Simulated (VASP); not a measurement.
# MgPbSe2 (alpha-NaFeO2 type (invented)) (R-3m) in VASP: single point with LDA

Aim: the single point of MgPbSe2 (alpha-NaFeO2 type (invented)) with LDA.

Everything below comes from runs of VASP 6.6.1. Logs are shortened: lines on timing, memory, paths and dates and some standing lists are left out, and cuts for length are marked.

### 1 The cell of the first run

Symmetry: R-3m, No. 166, trigonal system. The conventional cell has a = 4.033 Å, b = 4.033 Å, c = 20.121 Å, α = 90.00°, β = 90.00°, γ = 120.00°. Mg (site symmetry -3m) has 6 Se at 2.74 Å within 3.6 Å. Pb (site symmetry -3m) has 6 Se at 3.01 Å within 4.0 Å. Se (site symmetry 3m) has 3 Mg at 2.74 Å and 3 Pb at 3.01 Å within 3.6 Å.

### 2 Single point, LDA

Contents of INCAR:

```
SYSTEM = MgPbSe2
PREC     = Accurate       ! precision mode
ENCUT    = 520            ! plane-wave cutoff, eV
EDIFF    = 1E-6           ! SCF threshold, eV
ISMEAR   = 0              ! smearing method
SIGMA    = 0.01           ! smearing width, eV
LREAL    = .FALSE.        ! projectors in reciprocal space
LASPH    = .TRUE.         ! aspherical terms in the spheres
NELM     = 80             ! most SCF steps
ALGO     = Normal         ! electronic algorithm
ISIF     = 2              ! what is computed and relaxed
LWAVE    = .FALSE.        ! write WAVECAR
LCHARG   = .FALSE.        ! write CHGCAR
NBANDS   = 22             ! bands
```

Contents of KPOINTS:

```
regular mesh
0
G
  12 12 12
  0 0 0
```

Contents of POSCAR:

```
MgPbSe2
1.0
    2.0165921138      1.1642801647      6.7068645953
   -2.0165921138      1.1642801647      6.7068645953
    0.0000000000     -2.3285598346      6.7068646812
Mg Pb Se
1 1 2
Direct
    1.0000000000      0.0000000000      0.0000000000
    0.5000000000      0.5000000000      0.5000000000
    0.2614381799      0.2614381799      0.2614381799
    0.7385618201      0.7385618201      0.7385618201
```

Potentials or basis: VASP PAW LDA potentials, release 64 (Mg, Pb_d, Se).

Started as:

```sh
> cat potpaw_LDA.64/Mg/POTCAR potpaw_LDA.64/Pb_d/POTCAR potpaw_LDA.64/Se/POTCAR > POTCAR
> mpirun -np 1 vasp_std > vasp.out
```

OUTCAR:

```text
SYSTEM = MgPbSe2
   PREC = Accurate
   ENCUT = 520
   EDIFF = 1E-6
   ISMEAR = 0
   LREAL = .FALSE.
   LASPH = .TRUE.
   NELM = 80
   ISIF = 2

 ion  position               nearest neighbor table
   1  0.000  0.000  0.000-   4 2.74   4 2.74   3 2.74   3 2.74   4 2.74   3 2.74
   2  0.500  0.500  0.500-   3 3.01   3 3.01   4 3.01   4 3.01   3 3.01   4 3.01
   3  0.261  0.261  0.261-   1 2.74   1 2.74   1 2.74   2 3.01   2 3.01   2 3.01
   4  0.739  0.739  0.739-   1 2.74   1 2.74   1 2.74   2 3.01   2 3.01   2 3.01

  LATTYP: Found a trigonal (rhomboedric) cell.
 ALAT       =     7.0995932810
 COS(alpha) =     0.8386387739

  Lattice vectors:

 A1 = (   2.0165921138,   1.1642801647,   6.7068645953)
 A2 = (  -2.0165921138,   1.1642801647,   6.7068645953)
 A3 = (   0.0000000000,  -2.3285598346,   6.7068646812)

Analysis of symmetry for initial positions (statically):
=====================================================================
 Subroutine PRICEL returns:
 Original cell was already a primitive cell.

 Routine SETGRP: Setting up the symmetry group for a
 trigonal (rhombohedral) supercell.

 Subroutine GETGRP returns: Found 12 space group operations
 (whereof 12 operations were pure point group operations)
 out of a pool of 12 trial point group operations.

The static configuration has the point symmetry D_3d.

Analysis of symmetry for dynamics (positions and initial velocities):
=====================================================================
 Subroutine PRICEL returns:
 Original cell was already a primitive cell.

 Routine SETGRP: Setting up the symmetry group for a
 trigonal (rhombohedral) supercell.

 Subroutine GETGRP returns: Found 12 space group operations
 (whereof 12 operations were pure point group operations)
 out of a pool of 12 trial point group operations.

The dynamic configuration has the point symmetry D_3d.

 Subroutine INISYM returns: Found 12 space group operations
 (whereof 12 operations are pure point group operations),
 and found     1 'primitive' translations

----------------------------------------------------------------------------------------

                                     Primitive cell

  volume of cell :      94.4814

  direct lattice vectors                    reciprocal lattice vectors
     2.016592114  1.164280165  6.706864595     0.247943050  0.143149988  0.049700319
    -2.016592114  1.164280165  6.706864595    -0.247943050  0.143149988  0.049700319
     0.000000000 -2.328559835  6.706864681     0.000000000 -0.286299972  0.049700329

  length of vectors
     7.099593281  7.099593281  7.099593281     0.290581825  0.290581825  0.290581825

  position of ions in fractional coordinates (direct lattice)
     0.000000000  0.000000000  0.000000000
     0.500000000  0.500000000  0.500000000
     0.261438180  0.261438180  0.261438180
     0.738561820  0.738561820  0.738561820

  ion indices of the primitive-cell ions
   primitive index   ion index
                 1           1
                 2           2
                 3           3
                 4           4

----------------------------------------------------------------------------------------

 KPOINTS: regular mesh

Automatic generation of k-mesh.
 Grid dimensions read from file:
 generate k-points for:   12   12   12

 Generating k-lattice:

  Cartesian coordinates                     Fractional coordinates (reciprocal lattice)
     0.020661921  0.011929166  0.004141693     0.083333333 -0.000000000  0.000000000
    -0.020661921  0.011929166  0.004141693    -0.000000000  0.083333333  0.000000000
     0.000000000 -0.023858331  0.004141694    -0.000000000 -0.000000000  0.083333333

  Length of vectors
     0.024215152  0.024215152  0.024215152

  Shift w.r.t. Gamma in fractional coordinates (k-lattice)
     0.000000000  0.000000000  0.000000000

 Subroutine IBZKPT returns following result:
 ===========================================

 Found    189 irreducible k-points:

 Following reciprocal coordinates:
            Coordinates               Weight
  0.000000  0.000000  0.000000      1.000000
  0.083333  0.000000  0.000000      6.000000
  0.166667  0.000000  0.000000      6.000000
  0.250000  0.000000 -0.000000      6.000000
  0.333333  0.000000  0.000000      6.000000
  0.416667  0.000000  0.000000      6.000000
[... 16 lines left out ...]
  0.500000  0.166667  0.000000     12.000000
 -0.416667  0.166667  0.000000     12.000000
 [... further k-points ...]
   k-points           NKPTS =    189   k-points in BZ     NKDIM =    189   number of bands    NBANDS=     22
   number of dos      NEDOS =    301   number of ions     NIONS =      4
   total plane-waves  NPLWV = 157464
   dimension x,y,z NGX =    54 NGY =   54 NGZ =   54
   dimension x,y,z NGXF=   108 NGYF=  108 NGZF=  108
   ions per type =               1   1   2
   NGX,Y,Z   is equivalent  to a cutoff of  12.64, 12.64, 12.64 a.u.
   NGXF,Y,Z  is equivalent  to a cutoff of  25.29, 25.29, 25.29 a.u.
 SYSTEM =  MgPbSe2
   PREC   = accura    normal or accurate (medium, high low for compatibility)
   ISTART =      0    job   : 0-new  1-cont  2-samecut
   ICHARG =      2    charge: 1-file 2-atom 10-const
   ISPIN  =      1    spin polarized calculation?
   LNONCOLLINEAR =      F non collinear calculations
   LSORBIT =      F    spin-orbit coupling
   LASPH  =      T    aspherical Exc in radial PAW
   ENCUT  =  520.0 eV  38.22 Ry    6.18 a.u.  13.20 13.20 13.20*2*pi/ulx,y,z
   NELM   =     80;   NELMIN=  2; NELMDL= -5     # of ELM steps
   EDIFF  = 0.1E-05   stopping-criterion for ELM
   LREAL  =      F    real-space projection
[... 7 lines left out ...]
   TEBEG  =    0.0;   TEEND  =   0.0 temperature during run
   PSTRESS=    0.0 pullay stress
   NELECT =      28.0000    total number of electrons
   NUPDOWN=      -1.0000    fix difference up-down
   EMIN   =  10.00;   EMAX   =-10.00  energy-range for DOS
   EFERMI =   0.00;   METHOD = LEGACY
   ISMEAR =     0;   SIGMA  =   0.01  broadening in eV -4-tet -1-fermi 0-gaus
   EFERMI_NEDOS =   21; number of points for ismear=-14 and -15
   IALGO  =     38    algorithm
   IMIX   =      4    mixing-type and parameters
     AMIX     =   0.40;   BMIX     =  1.00
     AMIX_MAG =   1.60;   BMIX_MAG =  1.00
  volume/ion in A,a.u.               =      23.62       159.40
  Fermi-wavevector in a.u.,A,eV,Ry     =   1.091471  2.062581 16.208733  1.191308
  Thomas-Fermi vector in A             =   2.227717
   LORBIT       =      0    0 simple, 1 ext, 2 COOP (PROOUT), +10 PAW based schemes
   GGA     = CA    functional components
   LHFCALC =     F    Hartree Fock is set to
   AEXX    =    0.0000 exact exchange contribution
   IVDW    =     0    specifies the selected vdW correction
   LEPSILON=     F    determine dielectric tensor
   LRPA    =     F    only Hartree local field effects (RPA)
 non-spin polarized calculation
 Gauss-broadening in eV      SIGMA  =   0.01
  energy-cutoff  :      520.00
  volume of cell :       94.48
 maximum number of plane-waves:      2571
 NGX is ok and might be reduce to    54
   NGX = 27   NGY = 27   NGZ = 27

 number of electron      28.0000000 magnetization

 Free energy of the ion-electron system (eV)
  ---------------------------------------------------
  ext. energy  EPLUGINS =         0.00000000
  ---------------------------------------------------
  free energy    TOTEN  =       -17.92179207 eV

  energy without entropy =      -17.92179207  energy(sigma->0) =      -17.92179207

 E-fermi :   5.4279     XC(G=0):  -9.9701

 val. band max:        5.3113107521   @ k =   0.5000   0.5000   0.5000
 cond. band min:       5.8386326993   @ k =   0.5000   0.5000  -0.0000
 fundamental gap:      0.5273219472
 Fermi energy:         5.4278516072

 k-point     1 :       0.0000    0.0000    0.0000
  band No.  band energies     occupation
      1     -12.0075      2.00000
      2     -12.0075      2.00000
      3     -11.9820      2.00000
      4     -11.9522      2.00000
      5     -11.9522      2.00000
      6      -8.9914      2.00000
[... 14 lines left out ...]
     21      11.6561      0.00000
     22      11.8160      0.00000

 k-point     2 :       0.0833    0.0000    0.0000
  band No.  band energies     occupation
      1     -12.0112      2.00000
      2     -12.0028      2.00000
      3     -11.9790      2.00000
      4     -11.9569      2.00000
      5     -11.9526      2.00000
      6      -8.9355      2.00000
[... 14 lines left out ...]
     21      11.5322      0.00000
     22      11.6922      0.00000

 k-point     3 :       0.1667    0.0000    0.0000
  band No.  band energies     occupation
      1     -12.0236      2.00000
      2     -11.9909      2.00000
      3     -11.9730      2.00000
      4     -11.9651      2.00000
      5     -11.9531      2.00000
      6      -8.7720      2.00000
[... 14 lines left out ...]
     21      11.5976      0.00000
     22      11.7955      0.00000

 k-point     4 :       0.2500    0.0000   -0.0000
  band No.  band energies     occupation
      1     -12.0443      2.00000
      2     -11.9818      2.00000
      3     -11.9780      2.00000
      4     -11.9553      2.00000
      5     -11.9501      2.00000
      6      -8.5156      2.00000
[... 14 lines left out ...]
     21      11.7550      0.00000
     22      11.9602      0.00000

 k-point     5 :       0.3333    0.0000    0.0000
  band No.  band energies     occupation
      1     -12.0673      2.00000
      2     -11.9911      2.00000
      3     -11.9729      2.00000
      4     -11.9425      2.00000
      5     -11.9392      2.00000
      6      -8.1977      2.00000
[... 14 lines left out ...]
     21      11.9745      0.00000
     22      12.2471      0.00000

 k-point     6 :       0.4167    0.0000    0.0000
  band No.  band energies     occupation
      1     -12.0847      2.00000
      2     -11.9971      2.00000
      3     -11.9728      2.00000
      4     -11.9331      2.00000
      5     -11.9275      2.00000
      6      -7.8716      2.00000
[... 14 lines left out ...]
     21      12.0924      0.00000
     22      12.3609      0.00000

 k-point     7 :       0.5000    0.0000   -0.0000
  band No.  band energies     occupation
      1     -12.0911      2.00000
      2     -11.9991      2.00000
      3     -11.9731      2.00000
      4     -11.9296      2.00000
      5     -11.9229      2.00000
      6      -7.6138      2.00000
[... 324 lines left out ...]
      6      -8.5922      2.00000
[... 14 lines left out ...]
     21      11.7541      0.00000
     22      11.9678      0.00000

 k-point    21 :       0.3333    0.1667   -0.0000
  band No.  band energies     occupation
      1     -12.0455      2.00000
      2     -11.9858      2.00000
      3     -11.9784      2.00000
      4     -11.9619      2.00000
      5     -11.9398      2.00000
      6      -8.3440      2.00000
[... 14 lines left out ...]
     21      11.9022      0.00000
     22      12.1560      0.00000

 k-point    22 :       0.4167    0.1667    0.0000
  band No.  band energies     occupation
      1     -12.0588      2.00000
      2     -11.9881      2.00000
      3     -11.9816      2.00000
      4     -11.9558      2.00000
      5     -11.9303      2.00000
      6      -8.0436      2.00000
[... 14 lines left out ...]
     21      11.7043      0.00000
     22      12.5892      0.00000

 k-point    23 :       0.5000    0.1667    0.0000
  band No.  band energies     occupation
      1     -12.0690      2.00000
      2     -11.9914      2.00000
      3     -11.9848      2.00000
      4     -11.9440      2.00000
      5     -11.9276      2.00000
      6      -7.7441      2.00000
[... 14 lines left out ...]
     21      12.0850      0.00000
     22      13.0540      0.00000

 k-point    24 :      -0.4167    0.1667    0.0000
  band No.  band energies     occupation
      1     -12.0726      2.00000
      2     -11.9928      2.00000
      3     -11.9861      2.00000
      4     -11.9346      2.00000
      5     -11.9313      2.00000
      6      -7.5909      2.00000
[... 14 lines left out ...]
     21      12.6102      0.00000
     22      13.4279      0.00000

 [... further k-points ...]

------------------------ aborting loop because EDIFF is reached ----------------------------------------

  FORCE on cell =-STRESS in cart. coord.  units (eV):
  Direction    XX          YY          ZZ          XY          YZ          ZX
  --------------------------------------------------------------------------------------
  -------------------------------------------------------------------------------------
  Total       -0.0672839     -0.0672839     -0.1814817      0.0000000     -0.0000000      0.0000000
  in kB       -1.1409739     -1.1409739     -3.0774938      0.0000000     -0.0000000      0.0000000
  external PRESSURE =      -1.7864805 kB  Pullay stress =       0.0000000 kB

 VOLUME and BASIS-vectors are now :
 -----------------------------------------------------------------------------
  energy-cutoff  :      520.00
  volume of cell :       94.48
      direct lattice vectors                 reciprocal lattice vectors
     2.016592114  1.164280165  6.706864595     0.247943050  0.143149988  0.049700319
    -2.016592114  1.164280165  6.706864595    -0.247943050  0.143149988  0.049700319
     0.000000000 -2.328559835  6.706864681     0.000000000 -0.286299972  0.049700329

 POSITION                                       TOTAL-FORCE (eV/Angst)
 -----------------------------------------------------------------------------------
      0.00000      0.00000      0.00000         0.000000      0.000000      0.000000
      0.00000      0.00000     10.06030        -0.000000      0.000000      0.000000
      0.00000      0.00000      5.26029         0.000000      0.000000      0.025023
      0.00000      0.00000     14.86030         0.000000     -0.000000     -0.025023
 -----------------------------------------------------------------------------------
    total drift:                               -0.000000     -0.000000      0.000000

  FREE ENERGIE OF THE ION-ELECTRON SYSTEM (eV)
  ---------------------------------------------------
  free  energy   TOTEN  =       -17.9217920705 eV

  energy  without entropy=      -17.9217920705  energy(sigma->0) =      -17.92179207
```

It took 15 min on 1 thread of AMD EPYC 7R13 (Zen 3), shared host; peak memory 0.59 GiB.

What came out:

```yaml
Free_energy: -17.9218 eV
Pressure: -0.2 GPa
Largest_force: 0.025 eV/Å
Band_gap_on_the_k_mesh: 0.53 eV, indirect (least direct gap 0.76 eV)
```

Forces on the atoms (eV/Å):
```
Mg   0.000  0.000  0.000
Pb   0.000  0.000  0.000
Se   0.000  0.000  0.025
Se   0.000  0.000 -0.025
```

Stress tensor (GPa, compression positive):
```
-0.11  0.00  0.00
 0.00 -0.11  0.00
 0.00  0.00 -0.31
```

Caveat: spin-orbit coupling is left out, which moves the levels of the heavy elements. A k mesh can miss the band edges.
